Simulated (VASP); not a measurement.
A cell of NaI (rock salt) near equilibrium:

```yaml
crystal:
  lattice:
    - [0.00000, 3.25665, 3.25665]
    - [3.25665, 0.00000, 3.25665]
    - [3.25665, 3.25665, 0.00000]
  atoms:
    - { symbol: Na, position: [0.00000, 0.00000, 0.00000] }
    - { symbol: I, position: [0.50000, 0.50000, 0.50000] }
```

Calculation: PBE GGA, VASP's PBE PAW potentials (set 64) (plane waves; VASP 6.6.1).

Unless said otherwise, spin-orbit coupling is left out, though it shifts the bands of the heavy elements here.

```json
[
 {"run": "as it is", "ΔE (meV/atom)": "0.0", "σxx": "0.10", "σyy": "0.10", "σzz": "0.10", "largest shear component, with its sign (GPa)": "0.00", "gap (eV)": "3.59"},
 {"run": "after one change", "ΔE (meV/atom)": "10.3", "σxx": "1.56", "σyy": "0.62", "σzz": "1.56", "largest shear component, with its sign (GPa)": "0.00", "gap (eV)": "3.74"}
]
```
Stress is in GPa, positive when the cell is compressed; gaps are those on the k-mesh, and 0.00 means metallic.

Question: Which change was made?
A. biaxial strain of -3.0 % in the xz plane
B. uniaxial strain of +4.0 % along x
C. isotropic strain of -1.0 %
D. uniaxial strain of -1.0 % along z

Answer: A, biaxial strain of -3.0 % in the xz plane

The compound is NaI in the rock salt structure.
